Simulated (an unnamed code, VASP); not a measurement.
## Hf (Hf strained to the junction's net): VASP beside the unnamed code

Aim: how closely do two programs agree when they are given the same cell, functional and k mesh? The structure shown is the end of the unnamed-code relaxation below.

Calculated with the unnamed code; plane waves, with VASP 6.6.1 beside it; PBE with D3(BJ).

## Step 1: The starting structure

It takes space group P6_3/mmc (No. 194, hexagonal). The conventional cell has a = 3.180 Å, b = 3.180 Å, c = 5.014 Å, α = 90.00°, β = 90.00°, γ = 120.00°. Hf has 12 Hf at 3.11 to 3.18 Å nearest.

## Step 2: unnamed code: relaxation, PBE with D3(BJ)

The unnamed code runs on its default PAW (the set named soft_2) files.

This run makes the geometry at which the two programs are then compared.

Input file input.yaml:

```yaml
crystal:
  lattice:
    - [3.18, 0.0, 0.0]
    - [-1.59, 2.753960784, 0.0]
    - [0.0, 0.0, 5.07209375]
  atoms:
    - { symbol: Hf, position: [0.0, 0.0, 0.0] }
    - { symbol: Hf, position: [0.3333333333, 0.6666666667, 0.5] }
kpoints:
  mp_grid: { grid: [12, 12, 6] }
scf:
  occupations: { method: fermi_dirac, width: 0.1 }
  max_iter: 150
hamiltonian:
  xc: pbe
  dispersion: d3bj
relax:
  f_tol: 0.01
  max_steps: 40
  cell: { fix: [a, b, angles] }
```

Command:

```bash
> dft run input.yaml --threads 4 --pin off --max-ram 10240MiB --backend cpu --events-out ev --progress --plain --runs-dir out
```

Numbers of over 12 decimals in the logs are rounded to 6 here.

Log:

```text
Engine: dft, aarch64-unknown-linux-gnu
Pseudopotentials: kind: paw
Pseudopotential: Hf, paw, valence charge 26, recommended cutoff 420 eV (normal), Hf.paw
Functional definition: PBE
  parameter kappa = 0.804
  parameter beta = 0.066725
  exchange = pbe_x(kappa = kappa, mu = beta*pi^2/3)
  correlation = pbe_c(beta = beta)
Crystal: 2 atoms, lattice volume = 44.419 Å³
Basis set: ecut = 420 eV, 857 PW (Γ), exchange–correlation on 48×48×72 points (8 copies of the dense FFT grid, shifted against one another)
Bands: 32, of which v1, the nominal top of the filled ones, is band 26 counted from 1 (25 counted from 0)
Symmetry: 24 space group operations
Space group: P63/mmc (ITA 194), of the structure as read, at distance tolerance 3.5e-5 Å
k-points: 76 of 864
Non-local potential: Hf, projectors of the file, l = 0: 3, l = 1: 2, l = 2: 2, l = 3: 3
PAW form: soft (Blöchl's): semilocal exchange-correlation on the pseudo side does not see the compensation charge
PAW one-centre angular grid: Hf, 590 points (default); XC on 64 Gauss nodes
Initial density: superposition of atomic densities (neutral atoms: chi_scale 0, normalization atom), corrected by the library's trained network
Initial wavefunctions: pseudopotential atomic-orbital guess
Functional: x = pbe(κ = 0.804, μ = 0.219515), c = pbe(β = 0.066725)
SCF iter   1: F=—  HF=-31443.653795 eV  |F-HF|=—  |Δ(HF+E_count)|=         —  Δρ=2.89e-3  dr2=1.77e-3  ethr=1.77e-3  ⟨swp⟩=4.3  Hψ=7973  notcnv=0
preconditioner: auto → Kerker (q_TF=auto, 2.801 Å⁻¹)  [metal: Δε(μ)=0.021 eV  Ē_g=17.573 eV  σ=0.100 eV  W_gap=0.05  n_scr=22 (ndim 8)  ℏωp=38.6 eV  f_vac=0.000  D(μ)=1.67/eV (n_scr^D=22)]
SCF iter   2: F=—  HF=-31443.654081 eV  |F-HF|=—  |Δ(HF+E_count)|=   2.86e-4  Δρ=1.82e-3  dr2=7.79e-4  ethr=3.41e-6  ⟨swp⟩=2.5  Hψ=4571  notcnv=0
SCF iter   3: F=—  HF=-31443.654305 eV  |F-HF|=—  |Δ(HF+E_count)|=   2.24e-4  Δρ=3.03e-4  dr2=3.71e-5  ethr=1.50e-6  ⟨swp⟩=3.0  Hψ=4451  notcnv=0
SCF iter   4: F=—  HF=-31443.654306 eV  |F-HF|=—  |Δ(HF+E_count)|=   1.84e-6  Δρ=1.75e-4  dr2=7.38e-6  ethr=7.13e-8  ⟨swp⟩=2.1  Hψ=4425  notcnv=0
SCF iter   5: F=—  HF=-31443.654305 eV  |F-HF|=—  |Δ(HF+E_count)|=   1.35e-6  Δρ=5.33e-5  dr2=6.48e-7  ethr=1.42e-8  ⟨swp⟩=2.0  Hψ=3811  notcnv=0
SCF iter   6: F=-31443.654306 eV  HF=-31443.654306 eV  |F-HF|=5.46e-9  |Δ(HF+E_count)|=   4.85e-7  Δρ=1.25e-5  dr2=3.38e-8  ethr=1.92e-10  ⟨swp⟩=5.3  Hψ=10383  notcnv=0
SCF 1 converged in 6 iterations: F = -31443.654306 eV  dr2 = 3.38e-8
  greatest PAW one-centre occupation: 0.998 electrons in one spin orbital (limit 2), on the Hf atom at site 1 (counted from 0), in its partial waves of l = 0
relax step   1: F+E_penalty+E_count = -31443.65430561 eV  Δ(F+E_penalty+E_count) = +0.000e0 eV  max|allowed force component| = 1.573e-16 eV/Å  Δτ_max = 0.0000 Å  P = -1.748 GPa  Ω = 44.419 Å³  fix = [a, b, alpha, beta, gamma]  reactions: a -1.470, b -1.470 GPa  (6 SCF iters, dr2 threshold 1.00e-7 eV, accepted)
[...]
relax step   2: F+E_penalty+E_count = -31443.65552506 eV  Δ(F+E_penalty+E_count) = -1.219e-3 eV  max|allowed force component| = 2.313e-16 eV/Å  Δτ_max = 0.0000 Å  P = +0.686 GPa  Ω = 43.475 Å³  energy of the carried Pulay correction = +2.703e-4 eV  fix = [a, b, alpha, beta, gamma]  reactions: a -0.003, b -0.003 GPa  (6 SCF iters, dr2 threshold 2.00e-7 eV, accepted)
[...]
relax step   3: F+E_penalty+E_count = -31443.65815970 eV  Δ(F+E_penalty+E_count) = -2.635e-3 eV  max|allowed force component| = 1.665e-16 eV/Å  Δτ_max = 0.0000 Å  P = -0.499 GPa  Ω = 43.921 Å³  energy of the carried Pulay correction = +1.419e-4 eV  fix = [a, b, alpha, beta, gamma]  reactions: a -0.718, b -0.718 GPa  (5 SCF iters, dr2 threshold 2.00e-7 eV, accepted)
[...]
relax step   4: F+E_penalty+E_count = -31443.65816588 eV  Δ(F+E_penalty+E_count) = -6.181e-6 eV  max|allowed force component| = 2.868e-16 eV/Å  Δτ_max = 0.0000 Å  P = -0.466 GPa  Ω = 43.908 Å³  energy of the carried Pulay correction = +1.455e-4 eV  fix = [a, b, alpha, beta, gamma]  reactions: a -0.698, b -0.698 GPa  (4 SCF iters, dr2 threshold 9.24e-9 eV, accepted)
[...]
relax step   5: F+E_penalty+E_count = -31443.65802233 eV  Δ(F+E_penalty+E_count) = +1.435e-4 eV  max|allowed force component| = 3.978e-16 eV/Å  Δτ_max = 0.0000 Å  P = -0.467 GPa  Ω = 43.908 Å³  fix = [a, b, alpha, beta, gamma]  reactions: a -0.698, b -0.698 GPa  stress off target by 4.05e-3 GPa on what of the cell is left free  SCF on the basis re-selected at this cell (its energy is not comparable with the rows above)  (6 SCF iters)
basis re-selected at this cell: Δ(F+E_penalty+E_count) = +1.435e-4 eV, ΔP = -0.001 GPa vs the last step (what re-selecting the basis moved, of the pressure what is left beyond the Pulay correction that the steps carried, after the strain that the cell walked since its last selection, with what the two solves' SCF thresholds leave and, on support functions, any second-order correction that the steps lacked; it is no m [...]
SCF converged after 6 iterations
Free energy (F): -31443.658022 eV
Harris-Foulkes:  -31443.658022 eV  (|F-HF|=1.46e-11)
Internal energy: -31443.601637 eV  (E = F + TS)
E sigma→0 (E₀):  -31443.629829 eV
Entropy (-TS):   -0.056386 eV (-28.193 meV/atom)
Fermi energy:    20.310025 eV
--- Per-component energies (eV) ---
  E_band       = 96.036739
  E_kinetic    = 850.095507
  E_local      = -10042.499669  (includes V_loc(G=0)·N_el)
  E_nonlocal   = -2488.493022
  E_hartree    = 4733.717824
  E_xc         = -600.922241
  E_vxc        = -533.304950  (∫ρ·V_xc dr)
  E_paw        = -13856.059191  (= ΣΔE_a)
  E_vpaw       = 2842.803245  (= ΣTr[D̂ρ^β])
  E_aug_tail   = -0.000002  (compensation charges beyond the density's cutoff)
  E_ewald      = -10038.522080
  E_disp       = -0.918762  (pairwise vdW)
  E_smearing   = -0.056386  (= −TS)
  E_closure    = -0.000000  (closes the sum)
  Σ components = -31443.658022   (vs F -31443.658022, Δ=0.00e0)
--- Forces (eV/Å), atoms counted from 1 ---
  atom   1  Hf     0.00000000    -0.00000000    -0.00000000
  atom   2  Hf     0.00000000     0.00000000     0.00000000
  max |Σ_I F_I| component: 5.55e-17 eV/Å
--- Stress (GPa, compression-positive) ---
       -0.698219       0.000000       0.000000
        0.000000      -0.698219       0.000000
        0.000000       0.000000      -0.004047
  P = ⅓ Tr σ = -0.4668 GPa (-4.668 kbar)
--- Relaxed structure (4 steps of the walk, 4 accepted, 1 SCFs on fresh bases) ---
  F+E_penalty+E_count = -31443.65802233 eV   max|allowed force component| = 3.978e-16 eV/Å   (the final SCF, on the basis selected at the relaxed cell)
  cell:  # Å, volume = 43.9083 Å³
    - [3.180000, 0, 0]
    - [-1.590000, 2.753961, 0]
    - [0, 0, 5.013738]
  atoms:
    - { symbol: Hf, position: [9.251858539620026e-18, -5.0885221963063406e-17, 0] }
    - { symbol: Hf, position: [0.333333, 0.666667, 0.500000] }
```

The job ended after 6.8 s (4 threads of Arm Neoverse V1, shared host; peak memory 0.4 GiB).

In the SCF lines HF is the Harris–Foulkes energy and dr2 the Hartree energy of the density residual, in eV; the loop may stop once dr2 is under the threshold and the program's other checks hold. Hψ counts applications of the Hamiltonian.

## Step 3: VASP: single point, PBE with D3(BJ)

The same cell, functional, mesh and smearing now go to VASP, with its own data sets.

Lines of VASP's logs that name or quote its potential files are left out.

Input file INCAR:

```
SYSTEM = Hf
PREC = Accurate
ENCUT = 500
EDIFF = 1E-06
NELM = 120
ISMEAR = -1
SIGMA = 0.1
LREAL = .FALSE.
ALGO = Normal
GGA = PE
IVDW = 12
NBANDS = 16
LASPH = .TRUE.
LORBIT = 11
LWAVE = .FALSE.
LCHARG = .FALSE.
ISIF = 2
GGA_COMPAT = .FALSE.
```

Input file POSCAR:

```
Hf
1.0
    3.1800000000      0.0000000000      0.0000000000
   -1.5900000000      2.7539607840      0.0000000000
    0.0000000000      0.0000000000      5.0137378278
Hf
2
Direct
    0.0000000000      0.0000000000      0.0000000000
    0.3333333333      0.6666666667      0.5000000000
```

Input file KPOINTS:

```
Automatic mesh
0
Gamma
12 12 6
0 0 0
```

Potentials, in the order of the species: Hf_pv (PBE family, release 64).

Command:

```bash
> mpirun -np 1 vasp_std
```

Log:

```text
[banner, memory and clock lines left out]
running    1 mpi-ranks, on    1 nodes
 distrk:  each k-point on    1 cores,    1 groups
 distr:  one band on    1 cores,    1 groups

 POSCAR found type information on POSCAR Hf
 POSCAR found :  1 types and       2 ions
 LDA part: xc-table for (Slater+PW92), standard interpolation
 POSCAR, INCAR and KPOINTS ok, starting setup
 FFT: planning ... GRIDC
 FFT: planning ... GRID_SOFT
 FFT: planning ... GRID
 WAVECAR not read
 entering main loop
       N       E                     dE             d eps       ncg     rms          rms(c)
DAV:   1     0.480085168300E+02    0.48009E+02   -0.11041E+04  2440   0.114E+03
DAV:   2    -0.188909720651E+02   -0.66899E+02   -0.65483E+02  3304   0.251E+02
DAV:   3    -0.205459790859E+02   -0.16550E+01   -0.16482E+01  3144   0.272E+01
DAV:   4    -0.205592477406E+02   -0.13269E-01   -0.13266E-01  3128   0.299E+00
DAV:   5    -0.205594168575E+02   -0.16912E-03   -0.16911E-03  3128   0.276E-01    0.661E+01
DAV:   6    -0.200538911945E+02    0.50553E+00   -0.47198E-01  2888   0.472E+00    0.391E+01
DAV:   7    -0.198774414013E+02    0.17645E+00   -0.80041E-01  2968   0.589E+00    0.185E+00
DAV:   8    -0.198676169184E+02    0.98245E-02   -0.51248E-02  2784   0.156E+00    0.336E-01
DAV:   9    -0.198677235277E+02   -0.10661E-03   -0.10849E-03  3360   0.245E-01    0.192E-01
DAV:  10    -0.198677102958E+02    0.13232E-04   -0.55439E-05  2832   0.530E-02    0.225E-01
DAV:  11    -0.198677139262E+02   -0.36305E-05   -0.59601E-06  3152   0.188E-02    0.119E-02
DAV:  12    -0.198677139786E+02   -0.52345E-07   -0.40762E-07  1808   0.463E-03
   1 F= -.20786100E+02 E0= -.20757908E+02  d E =-.563844E-01
```

From OUTCAR (step 3):

```text
ion  position               nearest neighbor table
   1  0.000  0.000  0.000-   2 3.11   2 3.11   2 3.11   2 3.11   2 3.11   2 3.11
   2  0.333  0.667  0.500-   1 3.11   1 3.11   1 3.11   1 3.11   1 3.11   1 3.11

  LATTYP: Found a hexagonal cell.
 ALAT       =     3.1800000000
 C/A-ratio  =     1.5766471157

 Subroutine GETGRP returns: Found 24 space group operations
 (whereof 12 operations were pure point group operations)

The static configuration has the point symmetry D_3h.
 The point group associated with its full space group is D_6h.

 Found     76 irreducible k-points:

   k-points           NKPTS =     76   k-points in BZ     NKDIM =     76   number of bands    NBANDS=     16

   dimension x,y,z NGX =    24 NGY =   24 NGZ =   40
   dimension x,y,z NGXF=    48 NGYF=   48 NGZF=   80

   ENCUT  =  500.0 eV  36.75 Ry    6.06 a.u.   5.80  5.80  9.14*2*pi/ulx,y,z

   NELECT =      20.0000    total number of electrons

 k-points in reciprocal lattice and weights: Automatic mesh
   0.00000000  0.00000000  0.00000000       0.001
   0.08333333  0.00000000  0.00000000       0.007
   0.16666667  0.00000000  0.00000000       0.007
   0.25000000  0.00000000  0.00000000       0.007
   0.33333333  0.00000000  0.00000000       0.007
   0.41666667 -0.00000000  0.00000000       0.007
   0.50000000  0.00000000  0.00000000       0.003
   0.08333333  0.08333333  0.00000000       0.007
   0.16666667  0.08333333  0.00000000       0.014
[...]
0.33333333  0.25000000  0.50000000       0.014
   0.33333333  0.33333333  0.50000000       0.002

 average (electrostatic) potential at core
       1 -37.1893       2 -37.1893

 E-fermi :   5.0396

 k-point     1 :       0.0000    0.0000    0.0000
  band No.  band energies     occupation
    ...
      4     -25.0860      2.00000
      5     -25.0860      2.00000
      6     -25.0805      2.00000
      7      -2.3952      2.00000
      8       1.2900      2.00000
      9       5.7905      0.00110
     10       6.2269      0.00001
     11       6.2269      0.00001
     12       6.5574      0.00000
     13       7.0789      0.00000
    ...

 k-point     2 :       0.0833    0.0000    0.0000
  band No.  band energies     occupation
    ...
      4     -25.1287      2.00000
      5     -25.0912      2.00000
      6     -25.0895      2.00000
      7      -2.1812      2.00000
      8       1.4996      2.00000
      9       5.4975      0.02031
     10       5.7214      0.00219
     11       6.4286      0.00000
     12       6.8243      0.00000
     13       6.9664      0.00000
    ...

 k-point     3 :       0.1667    0.0000    0.0000
  band No.  band energies     occupation
    ...
      6     -25.1067      2.00000
      7      -1.5713      2.00000
      8       2.0566      2.00000
      9       4.7950      1.84046
     10       5.0078      1.15764
     11       6.3052      0.00001
     12       6.9778      0.00000
     13       7.0230      0.00000
     14       7.0485      0.00000
     15       7.5173      0.00000
    ...

 Edisp (eV)   -0.91839

  Total      -0.30308    -0.30308    -0.14375     0.00000     0.00000    -0.00000
  in kB     -11.05919   -11.05919    -5.24524     0.00000     0.00000    -0.00000
  external pressure =       -9.12 kB  Pullay stress =        0.00 kB

  energy-cutoff  :      500.00
  volume of cell :       43.91
      direct lattice vectors                 reciprocal lattice vectors
     3.180000000  0.000000000  0.000000000     0.314465409  0.181556688  0.000000000
    -1.590000000  2.753960784  0.000000000     0.000000000  0.363113377  0.000000000
     0.000000000  0.000000000  5.013737828     0.000000000  0.000000000  0.199451993

 POSITION                                       TOTAL-FORCE (eV/Angst)
 -----------------------------------------------------------------------------------
      0.00000      0.00000      0.00000         0.000000      0.000000      0.000000
     -0.00000      1.83597      2.50687        -0.000000      0.000000      0.000000
 -----------------------------------------------------------------------------------
    total drift:                                0.000000     -0.000000     -0.000000

  FREE ENERGIE OF THE ION-ELECTRON SYSTEM (eV)
  ---------------------------------------------------
  free  energy   TOTEN  =       -20.7860997889 eV

  energy  without entropy=      -20.7297153926  energy(sigma->0) =      -20.75790759

 total charge
# of ion       s       p       d       tot
------------------------------------------
    1        0.398   6.395   1.570   8.364
    2        0.398   6.395   1.570   8.364
--------------------------------------------------
tot          0.796  12.790   3.141  16.727

[... 3 further parts left out ...]
```

Harder data sets than Hf_pv exist (the GW ones), and pressures, volumes and forces can shift noticeably with them.

## Step 4: Differences

Known differences besides the potentials themselves: the data sets hold 52 valence electrons in the unnamed code (on its default PAW (the set named soft_2) files) and 20 in VASP; the cutoff is 420 eV in the unnamed code and 500 eV in VASP; the unnamed code's pressure holds a Pulay correction, VASP's none. Total energies have different zeros and are not compared.

Compared:

```csv
quantity,unnamed code,VASP,difference
pressure (GPa),-0.47,-0.91,+0.45
```

## Step 5: Summary of results

```
difference in pressure (single point, PBE with D3(BJ)) : 0.45 GPa
```

**Reading.** The difference in pressure is 0.45 GPa (single point, PBE with D3(BJ)), within the 1 GPa picked in this series as the mark of a large difference. The data sets hold unlike numbers of valence electrons (52 in the unnamed code and 20 in VASP), so part of the differences may come from the potentials. Such differences can come from data sets, numerical settings and the points named under the comparisons, not from the functional's error against experiment.

[Lines on the potential files, build, host, timing and source positions are cut from VASP's logs without a mark.]

[Logs are printed without paths, hosts, clocks, repeated set-up lines and the standing remarks that a program may print on its own settings, such as how far it seeks lower states.]

[Hosts, paths, dates, database ids (printed as entryN), source tags and the programs' standing remarks are cut or masked in the printed files.]

[VASP runs that did not converge can be left out without a line of their own.]
